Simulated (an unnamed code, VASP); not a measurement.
# Cross-check of Si27C26 (V_C) between VASP and the unnamed code, part 2 of 2

One calculation is typed for both programs; each brings its own data sets. How far apart do they land? The structure shown is the start of the unnamed-code relaxation below; VASP solves that cell, so the two are compared at the walk's first step.

VASP 6.6.1 and the unnamed code.

So far: Set-up; the unnamed code: relaxation, r2SCAN.

## 3. VASP: single point, r2SCAN, start cell

Level of this step: r2SCAN, spin-polarised from a ferromagnetic start; plane waves and PAW (Si, C) (VASP).

The same cell, functional and mesh now go to VASP, with its own data sets.

Lines of VASP's logs that name or quote its potential files are left out.

File INCAR:

```
SYSTEM = Si27C26
PREC = Accurate
ENCUT = 580
EDIFF = 1E-06
NELM = 200
ISMEAR = 0
SIGMA = 0.01
LREAL = Auto
ALGO = Normal
METAGGA = R2SCAN
LASPH = .TRUE.
NELECT = 210
NBANDS = 144
ISPIN = 2
MAGMOM = 0 0.01 0 0.01 0.01 0 0 0 0 0.01 0.01 0 0.01 0.03 0.05 0 0.05 0 0 0 0 0 0.04 0 0 0 0 0.03 0.02 0.04 0.02 0.03 0.02 0.04 0.02 0.04 0.03 0.03 0.02 0.03 0.03 0.02 0.04 0.03 0.04 0.02 0.04 0.02 0.03 0.02 0.04 0.02 0.03
LORBIT = 11
LWAVE = .FALSE.
LCHARG = .FALSE.
ISIF = 2
ISYM = 0
NUPDOWN = 2
GGA_COMPAT = .FALSE.
LMIXTAU = .TRUE.
KPAR = 4
```

File POSCAR:

```
Si27C26
1.0
    0.0000000000      6.5348422423      6.5348422423
    6.5348422423      0.0000000000      6.5348422423
    6.5348422423      6.5348422423      0.0000000000
Si C
27 26
Direct
    0.0010741652      0.0053272135      0.9947353741
    0.9976300882      0.9983112064      0.3307890106
    0.9962608891      0.0063951812      0.6650776467
    0.0047602526      0.3331825650      0.9941430109
    0.0010904624      0.3286341002      0.3313457188
    0.9960625675      0.3320648639      0.6730031632
    0.9963937155      0.6637045454      0.0060401611
    0.9961830754      0.6705519181      0.3294994615
    0.0064302241      0.6630650503      0.6655849275
    0.3296462899      0.9979167822      0.9994239341
    0.3353808583      0.9936732979      0.3370802107
    0.3340118887      0.9935643435      0.6693309246
    0.3289184223      0.3306173156      0.0017979011
    0.3329511898      0.3275469278      0.3347018059
    0.3365316894      0.3372046973      0.6610902513
    0.3385650208      0.6615731244      0.0015463265
    0.3300169951      0.6664486821      0.3396420170
    0.3283037173      0.6686153756      0.6717214949
    0.6640221507      0.0056806268      0.9957735782
    0.6648350242      0.0039929043      0.3365485988
    0.6626503501      0.9966937993      0.6687995422
    0.6626890657      0.3296628167      0.0038428625
    0.6649740482      0.3291446710      0.3395017688
    0.6696411080      0.3289003652      0.6635893935
    0.6628344403      0.6730071419      0.9982421152
    0.6680127596      0.6679024280      0.3269497443
    0.6664596234      0.6717930345      0.6673786969
    0.0876334851      0.0823338927      0.0857820249
    0.0794570826      0.0825373406      0.4150047391
    0.0832305479      0.0892242656      0.7452247995
    0.0842047871      0.4106353146      0.0839016429
    0.0852615839      0.4200131997      0.4101748597
    0.0768609220      0.4176022770      0.7522960490
    0.0769628373      0.7538380909      0.0847010501
    0.0824221121      0.7475918039      0.4231431146
    0.0879159708      0.7522934476      0.7486405668
    0.4130799796      0.0829936638      0.0896470761
    0.4155079647      0.0810100658      0.4136254403
    0.4188467600      0.0789193497      0.7551050687
    0.4198835868      0.4125779782      0.0798261045
    0.4139673767      0.4118993849      0.7543047433
    0.4135392868      0.7499489381      0.0802476908
    0.4200414330      0.7505150573      0.4191558722
    0.4100832737      0.7519502871      0.7517401825
    0.7443930274      0.0884841559      0.0830774455
    0.7455868588      0.0874413611      0.4134917722
    0.7440137527      0.0877723560      0.7517236557
    0.7462844273      0.4127345237      0.0872813725
    0.7542061181      0.4112016634      0.4150386344
    0.7525909299      0.4135891732      0.7548388801
    0.7478089476      0.7459408076      0.0894360534
    0.7472131413      0.7565905674      0.4145345671
    0.7523419568      0.7549951196      0.7471029627
```

File KPOINTS:

```
Points of the shifted mesh
8
Reciprocal
 0.2500000000  0.2500000000  0.2500000000 1
 0.2500000000  0.2500000000  0.7500000000 1
 0.2500000000  0.7500000000  0.2500000000 1
 0.2500000000  0.7500000000  0.7500000000 1
 0.7500000000  0.2500000000  0.2500000000 1
 0.7500000000  0.2500000000  0.7500000000 1
 0.7500000000  0.7500000000  0.2500000000 1
 0.7500000000  0.7500000000  0.7500000000 1
```

PAW data sets: Si and C (PBE family, release 64).

Command:

```
mpirun -np 8 vasp_std
```

Numbers of over 12 decimals in the logs are rounded to 6 here.

Output:

```text
[banner, memory and clock lines left out]
running    8 mpi-ranks, on    1 nodes
[...]
|                                                                             |
|           W    W    AA    RRRRR   N    N  II  N    N   GGGG   !!!           |
|           W    W   A  A   R    R  NN   N  II  NN   N  G    G  !!!           |
|           W    W  A    A  R    R  N N  N  II  N N  N  G       !!!           |
|           W WW W  AAAAAA  RRRRR   N  N N  II  N  N N  G  GGG   !            |
|           WW  WW  A    A  R   R   N   NN  II  N   NN  G    G                |
|           W    W  A    A  R    R  N    N  II  N    N   GGGG   !!!           |
|                                                                             |
|     For optimal performance we recommend to set                             |
|       NCORE = 2 up to number-of-cores-per-socket                            |
|     NCORE specifies how many cores store one orbital (NPAR=cpu/NCORE).      |
|     This setting can greatly improve the performance of VASP for DFT.       |
[...]
DAV:   5    -0.600684606129E+03   -0.45273E-01   -0.45212E-01  5592   0.157E+00BRMIX: very serious problems
 the old and the new charge density differ
 old charge density:   212.00000 new  210.00000
BRMIX: very serious problems
 the old and the new charge density differ
 old charge density:   212.00000 new  210.00000
BRMIX: very serious problems
 the old and the new charge density differ
 old charge density:   212.00000 new  210.00000
BRMIX: very serious problems
 the old and the new charge density differ
 old charge density:   212.00000 new  210.00000
    0.470E+01
DAV:   6    -0.541062728359E+03    0.59622E+02   -0.14976E+02  5312   0.240E+01    0.266E+01
DAV:   7    -0.517543790754E+03    0.23519E+02   -0.11665E+01  5192   0.854E+00    0.117E+01
DAV:   8    -0.519043149399E+03   -0.14994E+01   -0.11012E+01  5392   0.839E+00    0.609E+00
DAV:   9    -0.522054540612E+03   -0.30114E+01   -0.26917E+00  5024   0.497E+00    0.222E+00
[...]
DAV:  17    -0.522464992198E+03   -0.74236E-05   -0.17577E-05  5152   0.139E-02    0.822E-03
DAV:  18    -0.522465007337E+03   -0.15139E-04   -0.10455E-05  5000   0.118E-02    0.672E-03
DAV:  19    -0.522465007237E+03    0.10013E-06   -0.92177E-07  2816   0.307E-03
   1 F= -.52246501E+03 E0= -.52246434E+03  d E =-.132845E-02  mag=     2.0000
```

From OUTCAR (step 3):

```text
  FREE ENERGIE OF THE ION-ELECTRON SYSTEM (eV)
  ---------------------------------------------------
  free  energy   TOTEN  =      -522.4650072370 eV

  energy  without entropy=     -522.4636787899  energy(sigma->0) =     -522.46434301

 magnetization (x)
# of ion       s       p       d       tot
------------------------------------------
    1       -0.002   0.003   0.000   0.001
    2        0.006   0.006   0.000   0.011
    3       -0.001   0.001   0.000  -0.000
    4        0.003   0.003   0.000   0.007
    5        0.002   0.002   0.000   0.004
    6       -0.001   0.002   0.000   0.001
    7       -0.001  -0.000   0.000  -0.001
    8       -0.001   0.003   0.000   0.002
    9       -0.000   0.001   0.000   0.001
   10        0.004   0.004   0.000   0.008
   11        0.003   0.004   0.000   0.007
   12       -0.001   0.002   0.000   0.001
   13        0.002   0.003   0.000   0.005
[...]
--------------------------------------------------
tot          0.172   0.878   0.000   1.050
```

The cell is charged against a uniform background. SCAN-type functionals tend to overstate the moments of itinerant magnets.

## 4. Differences

Known differences besides the potentials themselves: VASP starts from the moments at which the unnamed code ended; VASP keeps PBE cores, the unnamed code makes them for the functional; fixed occupations in the unnamed code, narrow Gaussian smearing in VASP; the cutoff is 500 eV in the unnamed code and 580 eV in VASP (PREC = Accurate, projectors in real space). Total energies have different zeros and are not compared.

Forces on 10 of the 53 atoms, those with the largest forces and the largest differences (eV/Å; atoms numbered as in POSCAR):

```csv
atom,"unnamed code x, y, z","VASP x, y, z"
Si1,"0.485, 0.345, -0.750","0.495, 0.252, -0.670"
Si4,"1.142, 0.602, -1.327","1.112, 0.587, -1.310"
Si10,"1.091, 1.279, 0.848","1.083, 1.241, 0.861"
Si19,"0.544, 1.050, -0.863","0.579, 0.971, -0.789"
Si24,"1.810, -0.015, 0.584","1.816, -0.034, 0.633"
Si26,"1.235, 1.560, -0.672","1.285, 1.527, -0.653"
C28,"-0.480, -1.655, -0.746","-0.482, -1.631, -0.755"
C34,"-0.791, 0.243, 0.676","-0.808, 0.323, 0.602"
C39,"-0.549, -1.864, 0.052","-0.548, -1.834, 0.044"
C51,"-0.619, -1.637, 1.189","-0.644, -1.578, 1.133"
```

The forces differ by 39 meV/Å r.m.s., which is 4.8 % of the r.m.s. force of 0.824 eV/Å (both taken over all components). Moments aren't recorded for both runs of this pair, so they may hold unlike magnetic states. The cell carries a charge of +2 e against a uniform background, so its pressure also hangs on how the neutralising background is counted, and in a defect's cell a gap may be the spacing between its levels.

## 5. Results

- r.m.s. force difference (single point, r2SCAN, start cell): 4.8 % of the r.m.s. force

What this shows: The r.m.s. force difference is 4.8 % of the r.m.s. force (single point, r2SCAN, start cell), beyond the 3 % picked in this series as the mark of a large difference. What causes the difference of the single point, r2SCAN, start cell pair stays open here. How closely two codes agree says nothing of how well the functional describes the real material.

[Lines on the potential files, build, host, timing and source positions are cut from VASP's logs without a mark.]

[Logs are printed without paths, hosts, clocks, repeated set-up lines and the standing remarks that a program may print on its own settings, such as how far it seeks lower states.]

[Hosts, paths, dates, database ids (printed as entryN), source tags and the programs' standing remarks are cut or masked in the printed files.]

[VASP runs that did not converge can be left out without a line of their own.]
